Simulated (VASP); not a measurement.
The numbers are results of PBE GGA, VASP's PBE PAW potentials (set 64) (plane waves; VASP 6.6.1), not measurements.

VASP ran on this input.

**INCAR**
```
SYSTEM = TiO2(110) slab
PREC = Normal
ENCUT = 450
EDIFF = 1E-6
NELM = 100
ALGO = Normal
LREAL = Auto
LASPH = .TRUE.
ISMEAR = 0
SIGMA = 0.05
GGA = PE
LMAXMIX = 4
LWAVE = .FALSE.
LCHARG = .FALSE.
NELMIN = 4
LDIPOL = .TRUE.
IDIPOL = 3
DIPOL = 0.5 0.5 0.5
LVHAR = .TRUE.
LORBIT = 11
```

**KPOINTS**
```
K-points
0
gamma
7 3 1
```

### POSCAR
```
TiO2(110) slab
1
    2.9698415517     0.0000000000     0.0000000000
    0.0000000000     6.5701525912     0.0000000000
    0.0000000000     0.0000000000    31.6077342238
O Ti
20 10
Direct
  0.0000000000   0.5000000000   0.2532811135
  0.0000000000   0.0000000000   0.3557976325
  0.5000000000   0.8134193636   0.2879187184
  0.5000000000   0.1865806364   0.2879187184
  0.0000000000   0.5000000000   0.3341795163
  0.0000000000   0.5000000000   0.4596159875
  0.5000000000   0.2994900280   0.3965113727
  0.5000000000   0.7005099720   0.3965113727
  0.0000000000   0.0000000000   0.4367896772
  0.0000000000   0.0000000000   0.5632103228
  0.5000000000   0.8078297790   0.5000000000
  0.5000000000   0.1921702210   0.5000000000
  0.0000000000   0.5000000000   0.5403840125
  0.0000000000   0.5000000000   0.6658204837
  0.5000000000   0.2994900280   0.6034886273
  0.5000000000   0.7005099720   0.6034886273
  0.0000000000   0.0000000000   0.6442023675
  0.5000000000   0.8134193636   0.7120812816
  0.5000000000   0.1865806364   0.7120812816
  0.0000000000   0.5000000000   0.7467188865
  0.0000000000   0.0000000000   0.2982259800
  0.5000000000   0.5000000000   0.2872546868
  0.0000000000   0.5000000000   0.3933075400
  0.5000000000   0.0000000000   0.3990555598
  0.0000000000   0.0000000000   0.5000000000
  0.5000000000   0.5000000000   0.5000000000
  0.0000000000   0.5000000000   0.6066924600
  0.5000000000   0.0000000000   0.6009444402
  0.0000000000   0.0000000000   0.7017740200
  0.5000000000   0.5000000000   0.7127453132
```

POTCAR, in this order: O Ti_sv (PBE.64 set). Program: vasp_std. Read from the step before: WAVECAR.

Output of the run:

File OSZICAR:
```
       N       E                     dE             d eps       ncg     rms          rms(c)
DAV:   1    -0.267162234096E+03   -0.26716E+03   -0.10421E-04  3408   0.340E-02    0.230E-02
DAV:   2    -0.267162229566E+03    0.45302E-05   -0.18360E-04  3280   0.437E-02    0.178E-02
DAV:   3    -0.267162223983E+03    0.55828E-05   -0.36648E-05  2864   0.189E-02    0.279E-03
DAV:   4    -0.267162224014E+03   -0.30475E-07   -0.14676E-06  1592   0.420E-03
   1 F= -.26716222E+03 E0= -.26716222E+03  d E =-.171425E-20
```

OUTCAR:
```
------------------------ aborting loop because EDIFF is reached ----------------------------------------
  FORCE on cell =-STRESS in cart. coord.  units (eV):
  Direction    XX          YY          ZZ          XY          YZ          ZX
  --------------------------------------------------------------------------------------
  Total       -4.4254895     -4.5679180      1.5053293     -0.0000000      0.0000000      0.0000000
  in kB      -11.4966099    -11.8666132      3.9105694     -0.0000000      0.0000000      0.0000000
  external PRESSURE =      -6.4842179 kB  Pullay stress =       0.0000000 kB
  volume of cell :      616.74
      direct lattice vectors                 reciprocal lattice vectors
     2.969841552  0.000000000  0.000000000     0.336718300  0.000000000  0.000000000
     0.000000000  6.570152591  0.000000000     0.000000000  0.152203467  0.000000000
     0.000000000  0.000000000 31.607734224     0.000000000  0.000000000  0.031637826
 POSITION                                       TOTAL-FORCE (eV/Angst)
 -----------------------------------------------------------------------------------
      0.00000      3.28508      8.00564        -0.000000      0.000000     -0.061779
      0.00000      0.00000     11.24596        -0.000000      0.000000     -0.012182
      1.48492      5.34429      9.10046         0.000000     -0.070421     -0.021562
      1.48492      1.22586      9.10046         0.000000      0.070421     -0.021562
      0.00000      3.28508     10.56266        -0.000000      0.000000     -0.015452
      0.00000      3.28508     14.52742        -0.000000      0.000000     -0.036338
      1.48492      1.96770     12.53283        -0.000000      0.057917     -0.008101
      1.48492      4.60246     12.53283         0.000000     -0.057917     -0.008101
      0.00000      0.00000     13.80593        -0.000000      0.000000     -0.029530
      0.00000      0.00000     17.80180        -0.000000      0.000000      0.029530
      1.48492      5.30756     15.80387         0.000000      0.076553     -0.000000
      1.48492      1.26259     15.80387        -0.000000     -0.076553     -0.000000
      0.00000      3.28508     17.08031        -0.000000      0.000000      0.036338
      0.00000      3.28508     21.04508        -0.000000      0.000000      0.015452
      1.48492      1.96770     19.07491        -0.000000      0.057917      0.008101
      1.48492      4.60246     19.07491        -0.000000     -0.057917      0.008101
      0.00000      0.00000     20.36178        -0.000000      0.000000      0.012182
      1.48492      5.34429     22.50728         0.000000     -0.070421      0.021562
      1.48492      1.22586     22.50728         0.000000      0.070421      0.021562
      0.00000      3.28508     23.60209        -0.000000      0.000000      0.061779
      0.00000      0.00000      9.42625        -0.000000      0.000000     -0.066278
      1.48492      3.28508      9.07947        -0.000000      0.000000     -0.127710
      0.00000      3.28508     12.43156        -0.000000      0.000000     -0.014012
      1.48492      0.00000     12.61324        -0.000000      0.000000     -0.048282
      0.00000      0.00000     15.80387        -0.000000      0.000000     -0.000000
      1.48492      3.28508     15.80387        -0.000000      0.000000     -0.000000
      0.00000      3.28508     19.17617        -0.000000      0.000000      0.014012
      1.48492      0.00000     18.99449        -0.000000      0.000000      0.048282
      0.00000      0.00000     22.18149        -0.000000      0.000000      0.066278
      1.48492      3.28508     22.52826        -0.000000      0.000000      0.127710
 -----------------------------------------------------------------------------------
    total drift:                                0.000000      0.000000      0.000000
  FREE ENERGIE OF THE ION-ELECTRON SYSTEM (eV)
  ---------------------------------------------------
  free  energy   TOTEN  =      -267.1622240139 eV

  energy  without entropy=     -267.1622240139  energy(sigma->0) =     -267.16222401

 total charge

# of ion       s       p       d       tot
------------------------------------------
    1        1.600   3.439   0.000   5.039
    2        1.583   3.513   0.000   5.096
    3        1.579   3.484   0.000   5.063
    4        1.579   3.484   0.000   5.063
    5        1.580   3.472   0.000   5.052
    6        1.581   3.478   0.000   5.059
    7        1.580   3.489   0.000   5.069
    8        1.580   3.489   0.000   5.069
    9        1.585   3.518   0.000   5.103
   10        1.585   3.518   0.000   5.103
   11        1.582   3.494   0.000   5.076
   12        1.582   3.494   0.000   5.076
   13        1.581   3.478   0.000   5.059
   14        1.580   3.472   0.000   5.052
   15        1.580   3.489   0.000   5.069
   16        1.580   3.489   0.000   5.069
   17        1.583   3.513   0.000   5.096
   18        1.579   3.484   0.000   5.063
   19        1.579   3.484   0.000   5.063
   20        1.600   3.439   0.000   5.039
   21        2.226   6.273   1.793  10.292
   22        2.214   6.274   1.766  10.255
   23        2.216   6.279   1.702  10.197
   24        2.220   6.294   1.718  10.232
   25        2.217   6.293   1.713  10.223
   26        2.213   6.282   1.694  10.189
   27        2.216   6.279   1.702  10.197
   28        2.220   6.294   1.718  10.232
   29        2.226   6.273   1.793  10.292
   30        2.214   6.274   1.766  10.255
--------------------------------------------------
tot         53.841 132.534  17.366 203.740
```
(Selected blocks of OUTCAR.)

The run did not end as a converged relaxation.  At this cut-off the stress carries a Pulay error, which pulls relaxed volumes low.

The cell is a thin slab with vacuum, built from TiO2 (rutile): (110) face.
